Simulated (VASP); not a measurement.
All values below come from PBE GGA, VASP's PBE PAW potentials (set 64) (plane waves; VASP).

The input files of a VASP run:

**INCAR**
```
# general
SYSTEM =CsI
PREC   =Accurate
ENCUT  =400   # plane-wave cut-off (eV)
LREAL  =.FALSE.
LASPH  =.TRUE.

# electronic loop
EDIFF  =1E-6   # SCF stop (eV)
NELM   =100   # most electronic steps
ALGO   =Normal   # blocked Davidson
LMAXMIX=4   # l cut-off of mixed one-centre charges

# smearing
ISMEAR =0   # Gaussian
SIGMA  =0.05   # width (eV)

# functional
GGA    =PE

# ions
IBRION =2   # conjugate gradients
NSW    =40   # most ionic steps
ISIF   =3   # ions, shape and volume
EDIFFG =-0.01   # ionic stop

# output
LWAVE  =.FALSE.
LCHARG =.FALSE.
```

**KPOINTS**
```
Automatic mesh
0
G
5 5 5
0 0 0
```

**POSCAR**
```
CsI
1.0
  4.6614000000   0.0000000000   0.0000000000
  0.0000000000   4.6614000000   0.0000000000
  0.0000000000   0.0000000000   4.6614000000
Cs I
1 1
Cartesian
  0.1199999999   0.0499999999   0.0000000000
  2.3307000000   2.3307000000   2.3307000000
```

POTCAR, in this order: Cs_sv I (PBE.64 set). Program: vasp_std.

Question: What does the run give for the energy per atom (σ→0), volume per atom?

Answer: 
energy per atom (σ→0): -2.721 eV/atom
volume per atom: 50.98 Å³/atom

**OSZICAR**
```
...
       N       E                     dE             d eps       ncg     rms          rms(c)
DAV:   1    -0.544273027326E+01   -0.35662E-03   -0.39198E-02   956   0.123E+00    0.863E-02
DAV:   2    -0.544252186137E+01    0.20841E-03   -0.11559E-03  1088   0.236E-01    0.470E-02
DAV:   3    -0.544241039419E+01    0.11147E-03   -0.29491E-04  1100   0.997E-02    0.177E-02
DAV:   4    -0.544240738880E+01    0.30054E-05   -0.67967E-06  1184   0.188E-02    0.151E-02
DAV:   5    -0.544240567936E+01    0.17094E-05   -0.22137E-06  1028   0.102E-02    0.196E-03
DAV:   6    -0.544240570559E+01   -0.26230E-07   -0.13508E-07   636   0.268E-03
   9 F= -.54424057E+01 E0= -.54424057E+01  d E =-.331150E-03
```

The compound is CsI in the CsCl type structure. In the starting cell atoms are displaced from their ideal sites. This run relaxes it. Symmetry was kept, so distortions that lower it aren't found.
